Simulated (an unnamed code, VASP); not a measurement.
**Pt (Pt(111) film of 3 layers) in two plane-wave programs**

Wanted: the spread between two codes on one cell, functional and k mesh. The cell is taken from a series of runs on this material, whose earlier steps may have relaxed, scaled, displaced or heated it; both programs get it as it stands.

Method: plane waves, with VASP 6.6.1 beside it; PBE, in the unnamed code.

### Step 1. The starting structure

The cell holds 3 atoms: 3 Pt. Cell: a = 2.703 Å, b = 2.703 Å, c = 32.853 Å, α = 90.0°, β = 90.0°, γ = 120.0°. It derives from Pt. Vacuum lies along c.

### Step 2. The unnamed code: zone-centre phonons, PBE

The unnamed code runs on its default PAW (the set named soft_2) files.

Second derivatives magnify differences that forces hide, and they need a tight electronic threshold.

Contents of input.yaml:

```yaml
crystal:
  lattice:
    - [2.7034446818, 0.0, 0.0]
    - [-1.3517223409, 2.3412517722, 0.0]
    - [0.0, 0.0, 32.8528545601]
  atoms:
    - { symbol: Pt, position: [0.0, 0.0, 0.1627956174] }
    - { symbol: Pt, position: [0.3333333333, 0.6666666667, 0.2363026015] }
    - { symbol: Pt, position: [0.6666666667, 0.3333333333, 0.3098095857] }
  periodic: [true, true, false]
kpoints:
  mp_grid: { grid: [6, 6, 1] }
hamiltonian:
  xc: pbe
scf:
  occupations: { method: methfessel_paxton, width: 0.2 }
output:
  eigenvalues: true
phonons:
  method: dfpt
  qmesh: [2, 2, 1]
  temperatures: { t_max: 1000, t_step: 50 }
  qpath:
    path:
      - [0.0, 0.0, 0.0]
      - [0.5, 0.0, 0.0]
      - [0.33333333, 0.33333333, 0.0]
      - [0.0, 0.0, 0.0]
    npoints: 10
```

Launch:

```
$ dft run input.yaml --threads 4 --pin off --max-ram 16384MiB --backend cpu --events-out ev --progress --plain --runs-dir out
```

Numbers of over 12 decimals in the logs are rounded to 6 here.

Log:

```text
Warning: crystal.symmetry: narrowed to the stabiliser of the run's FFT grids — unitary ops 12 → 6. A phonons.method: dfpt run fills in the rows of the dynamical matrix that it does not solve by its symmetry operations, which is exact only for operations that map its FFT grids onto themselves: filled in by any other, the frequencies could depend on the order in which like atoms are typed, or, by more than the grids' own error, on where the crystal sits among the grids' points. Excluded: 6 operations. The run can therefore solve more perturbations, solve them on more k-points, or both, and cost more. [rest of the remark cut]
Engine: dft, aarch64-unknown-linux-gnu
Pseudopotentials: kind: paw
Pseudopotential: Pt, paw, valence charge 18, recommended cutoff 420 eV (normal), Pt.paw
Functional definition: PBE
  parameter kappa = 0.804
  parameter beta = 0.066725
  exchange = pbe_x(kappa = kappa, mu = beta*pi^2/3)
  correlation = pbe_c(beta = beta)
Crystal: 3 atoms, lattice volume = 207.940 Å³
Basis set: ecut = 420 eV, 4135 PW (Γ), exchange–correlation on 40×40×450 points (8 copies of the dense FFT grid, shifted against one another)
Bands: 33, of which v1, the nominal top of the filled ones, is band 27 counted from 1 (26 counted from 0)
Symmetry: 12 space group operations
k-points: 7 of 36 (irreducible under 6 space group operations, time reversal used)
Non-local potential: Pt, projectors of the file, l = 0: 3, l = 1: 2, l = 2: 2, l = 3: 1
PAW form: soft (Blöchl's): semilocal exchange-correlation on the pseudo side does not see the compensation charge
PAW one-centre angular grid: Pt, 590 points (default); XC on 64 Gauss nodes
Initial density: superposition of atomic densities (neutral atoms: chi_scale 0, normalization atom), corrected by the library's trained network
Initial wavefunctions: pseudopotential atomic-orbital guess
Functional: x = pbe(κ = 0.804, μ = 0.219515), c = pbe(β = 0.066725)
SCF iter   1: F=—  HF=-37567.945674 eV  |F-HF|=—  |Δ(HF+E_count)|=         —  Δρ=9.73e-3  dr2=1.44e-1  ethr=1.77e-3  ⟨swp⟩=12.3  Hψ=1639  notcnv=0
preconditioner: auto → LDOS  [metal: Δε(μ)=0.136 eV  Ē_g=7.778 eV  σ=0.200 eV  W_gap=0.49  n_scr=22 (ndim 8)  ℏωp=14.1 eV  f_vac=0.732  D(μ)=7.02/eV (n_scr^D=24)  β→1.0]
SCF iter   2: F=—  HF=-37567.942924 eV  |F-HF|=—  |Δ(HF+E_count)|=   2.75e-3  S|Δr|=    0.00e0  Δρ=5.39e-3  dr2=4.10e-2  ethr=2.67e-4  ⟨swp⟩=3.1  Hψ=596  notcnv=0  defer=1
SCF iter   3: F=—  HF=-37567.934415 eV  |F-HF|=—  |Δ(HF+E_count)|=   8.51e-3  S|Δr|=    0.00e0  Δρ=2.47e-3  dr2=2.83e-2  ethr=7.59e-5  ⟨swp⟩=3.6  Hψ=522  notcnv=0  defer=1
SCF iter   4: F=—  HF=-37567.933064 eV  |F-HF|=—  |Δ(HF+E_count)|=   1.35e-3  S|Δr|=    0.00e0  Δρ=1.40e-3  dr2=1.12e-2  ethr=5.24e-5  ⟨swp⟩=1.1  Hψ=228  notcnv=0  defer=1
SCF iter   5: F=—  HF=-37567.932455 eV  |F-HF|=—  |Δ(HF+E_count)|=   6.09e-4  S|Δr|=    0.00e0  Δρ=5.08e-4  dr2=1.41e-3  ethr=2.08e-5  ⟨swp⟩=1.4  Hψ=238  notcnv=0  defer=1
SCF iter   6: F=—  HF=-37567.932637 eV  |F-HF|=—  |Δ(HF+E_count)|=   1.82e-4  S|Δr|=    0.00e0  Δρ=1.97e-4  dr2=1.70e-4  ethr=2.61e-6  ⟨swp⟩=3.1  Hψ=455  notcnv=0  defer=1
SCF iter   7: F=—  HF=-37567.932936 eV  |F-HF|=—  |Δ(HF+E_count)|=   2.99e-4  S|Δr|=    0.00e0  Δρ=4.75e-4  dr2=1.98e-3  ethr=3.15e-7  ⟨swp⟩=4.9  Hψ=718  notcnv=0  defer=1  recentre
SCF iter   8: F=—  HF=-37567.932612 eV  |F-HF|=—  |Δ(HF+E_count)|=   3.24e-4  S|Δr|=    0.00e0  Δρ=6.29e-5  dr2=2.79e-5  ethr=3.15e-7  ⟨swp⟩=3.3  Hψ=517  notcnv=0  defer=1
SCF iter   9: F=—  HF=-37567.932609 eV  |F-HF|=—  |Δ(HF+E_count)|=   2.56e-6  S|Δr|=    0.00e0  Δρ=3.69e-5  dr2=8.12e-6  ethr=5.17e-8  ⟨swp⟩=3.4  Hψ=533  notcnv=0  defer=1
SCF iter  10: F=—  HF=-37567.932605 eV  |F-HF|=—  |Δ(HF+E_count)|=   4.12e-6  S|Δr|=    0.00e0  Δρ=1.94e-5  dr2=2.38e-6  ethr=1.50e-8  ⟨swp⟩=2.1  Hψ=368  notcnv=0  defer=1
SCF iter  11: F=—  HF=-37567.932583 eV  |F-HF|=—  |Δ(HF+E_count)|=   2.15e-5  S|Δr|=    0.00e0  Δρ=7.51e-6  dr2=3.70e-7  ethr=4.40e-9  ⟨swp⟩=2.7  Hψ=412  notcnv=0
SCF iter  12: F=—  HF=-37567.932583 eV  |F-HF|=—  |Δ(HF+E_count)|=   6.53e-9  S|Δr|=    0.00e0  Δρ=1.16e-6  dr2=2.22e-9  ethr=6.86e-10  ⟨swp⟩=3.3  Hψ=499  notcnv=0
SCF iter  13: F=—  HF=-37567.932583 eV  |F-HF|=—  |Δ(HF+E_count)|=   1.69e-9  S|Δr|=    0.00e0  Δρ=8.89e-7  dr2=5.37e-9  ethr=4.11e-12  ⟨swp⟩=4.3  Hψ=630  notcnv=0
SCF iter  14: F=—  HF=-37567.932583 eV  |F-HF|=—  |Δ(HF+E_count)|=  2.47e-10  S|Δr|=    0.00e0  Δρ=1.70e-7  dr2=1.39e-10  ethr=4.11e-12  ⟨swp⟩=3.1  Hψ=466  notcnv=0
SCF iter  15: F=—  HF=-37567.932583 eV  |F-HF|=—  |Δ(HF+E_count)|=  4.37e-11  S|Δr|=    0.00e0  Δρ=9.07e-8  dr2=3.85e-11  ethr=1.00e-12  ⟨swp⟩=2.3  Hψ=315  notcnv=0
SCF iter  16: F=-37567.932583 eV  HF=-37567.932583 eV  |F-HF|=3.06e-10  |Δ(HF+E_count)|=  7.28e-11  S|Δr|=    0.00e0  Δρ=2.24e-8  dr2=9.61e-13  ethr=1.00e-12  ⟨swp⟩=17.6  Hψ=2026  notcnv=0
SCF 1 converged in 16 iterations: F = -37567.932583 eV  dr2 = 9.61e-13
  greatest PAW one-centre occupation: 1.000 electrons in one spin orbital (limit 2), on the Pt atom at site 2 (counted from 0), in its partial waves of l = 0
phonons: the bands overlap, so this run is a metal and interpolates without the dipole-dipole term. If the crystal is really an insulator or semiconductor, its LO-TO splitting is missing
NSCF: frozen V_eff on 7 k-points
WARN: eigensolver did not converge (k=2): 1 band(s) unlocked after 2 eigensolves, warm-restarted (20 sweeps on the last) at ethr=2.64e-12 eV (storage-precision floor; scheduled 1.00e-12 eV) (lowest unlocked band 32, counted from 0; max residual 5.23e-5 eV among the unlocked bands, 5.23e-5 eV over every band; other slots of this pass that fall short are told together in one closing line; warning suppressed until the next SCF loop or pass starts)
WARN: eigensolver did not converge in 3 slots of this pass, the one above among them; of largest residual over every band (k=2): 1 band(s) unlocked (lowest unlocked band 32, counted from 0; max residual 5.23e-5 eV among the unlocked bands, 5.23e-5 eV over every band); of lowest unlocked band (k=2): band 32
NSCF: frozen V_eff on 13 k-points
DFPT response loops at q = (0, 0, 0) (fractional): preconditioner auto → none (partly filled bands, converged f_vac=0.734); β = 0.50; Broyden in place of MSR1
NSCF: frozen V_eff on 26 k-points
DFPT response loops at q = (0, -0.5, 0) (fractional): mixed as the last ones told, above
SCF converged after 16 iterations
Stability not checked: this state was not tested for a lower state beside it, because cold or Methfessel-Paxton smearing, or corrected tetrahedra, fill the levels in a way that the test cannot read (fill_not_monotonic; see scf.lower_state_search)
Free energy (F): -37567.932583 eV
Harris-Foulkes:  -37567.932583 eV  (|F-HF|=3.06e-10)
Internal energy: -37567.922095 eV  (E = F + TS)
E sigma→0 (E₀):  -37567.929961 eV
Entropy (-TS):   -0.010489 eV (-3.496 meV/atom)
Fermi energy:    -5.944540 eV
--- Per-component energies (eV) ---
  E_band       = -1937.739576
  E_kinetic    = 1910.568257
  E_local      = -250215.498914  (includes V_loc(G=0)·N_el)
  E_nonlocal   = 599.807692
  E_hartree    = 123769.866193
  E_xc         = -783.694829
  E_vxc        = -906.149119  (∫ρ·V_xc dr)
  E_paw        = -28362.189333  (= ΣΔE_a)
  E_vpaw       = -866.200551  (= ΣTr[D̂ρ^β])
  E_aug_tail   = 0.000572  (compensation charges beyond the density's cutoff)
  E_ewald      = 115513.218268
  E_smearing   = -0.010489  (= −TS)
  E_closure    = -0.000000  (closes the sum)
  Σ components = -37567.932583   (vs F -37567.932583, Δ=0.00e0)
--- Band table (eV; the first three rows and the last of 7) ---
  k-point 0: bands = [... 23 lower, -6.9509, -6.9509, -6.7167, -6.2534, -6.2534, -5.8183, -5.8183, -5.3186, ... 2 higher]
  k-point 1: bands = [... 23 lower, -7.9525, -7.6904, -7.2221, -6.8170, -6.3827, -5.8439, -5.0007, -2.7174, ... 2 higher]
  k-point 2: bands = [... 23 lower, -6.9853, -6.3565, -6.2256, -6.1217, -6.0695, -5.8382, -3.6003, 0.2330, ... 2 higher]
  k-point 6: bands = [... 23 lower, -7.7793, -6.2997, -6.2997, -6.1640, -0.1649, 0.0759, 0.0759, 2.0184, ... 2 higher]
--- Phonons (Γ-DFPT): 6 representative perturbations + reference (Σ response iterations 31) ---
  ASR residual: 1.112e-4 → 0.000e0 eV/Å²; symmetrization residual: 4.807e-5 eV/Å²
  The last average, over the group as it would stand without the narrowing to the FFT grids, took up to 1.474e-5 eV/Å² of the zone centre's force constants
  ASR residual per site (eV/Å²): 9.94e-6 1.11e-4 1.96e-5
  Γ frequencies (cm⁻¹): 0.00 0.00 0.00 13.70 13.70 58.38 58.38 80.82 134.16
--- Phonons (arbitrary-q DFPT): 2 irreducible q on the 2×2×1 mesh ---
  q = [0.0000, 0.0000, 0.0000] (star 1, of the zone-centre solve; hermiticity 1.12e-5, symmetrization 1.37e-12, taken by the last average 1.71e-6): -0.00 -0.00 -0.00 13.70 13.70 58.38 58.38 80.82 134.16
  q = [0.0000, -0.5000, 0.0000] (star 3, 9 solved perturbations on 13 of 36 k-point pairs; hermiticity 2.78e-6, symmetrization 1.47e-6, taken by the last average 5.03e-7): 58.64 71.38 93.33 120.65 120.70 135.76 138.66 149.63 208.42
  sum rule: each row above includes the acoustic sum rule's correction from the zone centre's row sums; it moved no ω² by more than (0.39 cm⁻¹)²
  mesh force constants: q→R imaginary residual 1.09e-17; ASR residual 1.112e-4 → 0.000e0 eV/Å²; symmetrization residual 1.066e-14 eV/Å²
  interpolated dispersion: 31 rows × 9 modes
  density of states and harmonic sums: on the 26×26×1 q-mesh, interpolated from the force constants of a 2×2×1 supercell (no non-analytic term)
  largest difference from the sums on the solved wave vectors: F 9.79e-2 eV, S 1.58e-4 and C_V 5.97e-5 eV/K
  zero-point energy: 0.059888 eV/cell   skipped modes (ω ≤ 0): 8, of them read as no rigid motion or as one in doubt: 5 (5.325e-2 modes/cell left out, lowest -15.91 cm⁻¹)   left out of the sums: 6.41e-3 of the cell's modes: C_V's classical limit lies that fraction below 3 k_B per atom; for a crystal, a wire or a layer, F and S can be off by more, and a phonons.interpolated_qmesh denser along its periods is the remedy for the sampling
```

Wall time 58 s (4 threads of Arm Neoverse V1, shared host); peak memory 0.84 GiB.

[end of part 1 of 2]

[Lines on the potential files, build, host, timing and source positions are cut from VASP's logs without a mark.]

[Logs are printed without paths, hosts, clocks, repeated set-up lines and the standing remarks that a program may print on its own settings, such as how far it seeks lower states.]

[Hosts, paths, dates, database ids (printed as entryN), source tags and the programs' standing remarks are cut or masked in the printed files.]

[VASP runs that did not converge can be left out without a line of their own.]
